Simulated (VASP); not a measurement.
A convergence study with VASP on CeO$_{2}$ (fluorite): one setting is varied, all else stays as given below, so the limit is that of these other settings. Each run relaxes cell and ions from the cell shown. The basis is that of the starting cell, so low cut-offs carry a Pulay error.

```yaml
crystal:
  lattice:
    - [0.00000, 2.70500, 2.70500]
    - [2.70500, 0.00000, 2.70500]
    - [2.70500, 2.70500, 0.00000]
  atoms:
    - { symbol: Ce, position: [0.00000, 0.00000, 0.00000] }
    - { symbol: O, position: [0.25000, 0.25000, 0.25000] }
    - { symbol: O, position: [0.75000, 0.75000, 0.75000] }
```

Level of theory: PBEsol GGA, VASP's PBE PAW potentials (set 64) (plane waves; VASP). The tightest run used: 800 eV cut-off, 6×6×6 Γ-centred mesh, Gaussian smearing of 0.050 eV, potentials Ce O.

Gaps are read on the run's mesh, which can miss a band edge.

Problem. The settings run are ENCUT = 250; ENCUT = 300; ENCUT = 350; ENCUT = 400; ENCUT = 450; ENCUT = 500; ENCUT = 550; ENCUT = 600; ENCUT = 650; ENCUT = 700; ENCUT = 750; ENCUT = 800. From which on does the relaxed volume stay within 0.1 Å³/atom of the tightest run?

Solution. From ENCUT = 450 on: it is off by 0.089 there and by no more than 0.1 in any finer run, while ENCUT = 400 is off by 0.296.
| setting | relaxed volume (Å³/atom) | E (eV/atom) | gap on the mesh (eV) | plane waves | difference judged (Å³/atom) |
|---|---|---|---|---|---|
| ENCUT = 250 | 10.771 | -10.1396 | 2.676 | 366 | 2.344 |
| ENCUT = 300 | 11.719 | -9.4684 | 2.443 | 483 | 1.396 |
| ENCUT = 350 | 12.389 | -9.2498 | 2.263 | 609 | 0.726 |
| ENCUT = 400 | 12.820 | -9.2015 | 2.160 | 745 | 0.296 |
| ENCUT = 450 | 13.026 | -9.1855 | 2.109 | 881 | 0.089 |
| ENCUT = 500 | 13.098 | -9.1818 | 2.091 | 1018 | 0.018 |
| ENCUT = 550 | 13.109 | -9.1819 | 2.089 | 1211 | 0.007 |
| ENCUT = 600 | 13.103 | -9.1832 | 2.090 | 1363 | 0.013 |
| ENCUT = 650 | 13.098 | -9.1840 | 2.092 | 1524 | 0.018 |
| ENCUT = 700 | 13.098 | -9.1845 | 2.091 | 1687 | 0.017 |
| ENCUT = 750 | 13.104 | -9.1841 | 2.090 | 1873 | 0.011 |
| ENCUT = 800 | 13.116 | -9.1836 | 2.088 | 2085 | 0.000 |

The compound is CeO2 in the fluorite structure. The run is not spin-polarised, so no magnetic state was tried.
